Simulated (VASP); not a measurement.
A convergence study with VASP on Sn (beta): a few settings are varied, all else stays as given below, so the limit is that of these other settings. The cell's lengths are 1 % over those of the tabulated start and one atom is moved, so it is off equilibrium.

```
CELL_PARAMETERS angstrom
     -2.94415     2.94415     1.60590
      2.94415    -2.94415     1.60590
      2.94415     2.94415    -1.60590
ATOMIC_POSITIONS crystal
  Sn 0.25000 0.75000 0.50000
  Sn 0.00000 0.01029 0.01029
```

The numbers are results of PBE GGA, VASP's PBE PAW potentials (set 64) (plane waves; VASP 6.6.1), not measurements. The last row used: ADDGRID = .TRUE., 500 eV cut-off, 14×14×14 Γ-centred mesh, first-order Methfessel-Paxton smearing of 0.10 eV, potentials Sn_d.

| setting | E (eV/atom) | pressure (GPa) | largest force (eV/Å) | plane waves |
|---|---|---|---|---|
| ADDGRID = unset, ENCUT = 200, PREC = Low | -3.6957 | -17.32 | 0.218 | 378 |
| ADDGRID = unset, ENCUT = 200, PREC = Normal | … | … | 0.206 | 378 |
| ADDGRID = .TRUE., ENCUT = 200, PREC = Normal | -3.6927 | -17.34 | 0.200 | 378 |
| ADDGRID = .TRUE., ENCUT = 200, PREC = Accurate | -3.6902 | -17.32 | 0.199 | 378 |
| ADDGRID = unset, ENCUT = 300, PREC = Low | -3.8009 | 0.61 | 0.223 | 673 |
| ADDGRID = unset, ENCUT = 300, PREC = Normal | -3.7979 | 0.60 | 0.207 | 673 |
| ADDGRID = .TRUE., ENCUT = 300, PREC = Normal | -3.7978 | 0.59 | 0.205 | 673 |
| ADDGRID = .TRUE., ENCUT = 300, PREC = Accurate | … | 0.59 | 0.205 | 673 |
| ADDGRID = unset, ENCUT = 400, PREC = Low | -3.8011 | 1.00 | 0.223 | 1037 |
| ADDGRID = unset, ENCUT = 400, PREC = Normal | -3.7980 | 0.98 | 0.206 | 1037 |
| ADDGRID = .TRUE., ENCUT = 400, PREC = Normal | -3.7980 | 0.98 | 0.206 | 1037 |
| ADDGRID = .TRUE., ENCUT = 400, PREC = Accurate | -3.7980 | 0.98 | 0.206 | 1037 |
| ADDGRID = unset, ENCUT = 500, PREC = Low | -3.8012 | 1.02 | 0.223 | 1438 |
| ADDGRID = unset, ENCUT = 500, PREC = Normal | -3.7980 | 1.00 | 0.206 | 1438 |
| ADDGRID = .TRUE., ENCUT = 500, PREC = Normal | -3.7980 | 1.00 | 0.206 | 1438 |
| ADDGRID = .TRUE., ENCUT = 500, PREC = Accurate | -3.7980 | 1.00 | 0.206 | 1438 |

Task: Complete the blanks.

Result: 
- ADDGRID = .TRUE., ENCUT = 300, PREC = Accurate, E (eV/atom): -3.7977
- ADDGRID = unset, ENCUT = 200, PREC = Normal, E (eV/atom): -3.6931
- ADDGRID = unset, ENCUT = 200, PREC = Normal, pressure (GPa): -17.33

Left out are rungs that failed or repeat a setting and relaxations that didn't move; long series are thinned to 24 rows.

The compound is Sn in the beta structure. The cell was not relaxed at this level, it is distorted from the ideal structure.
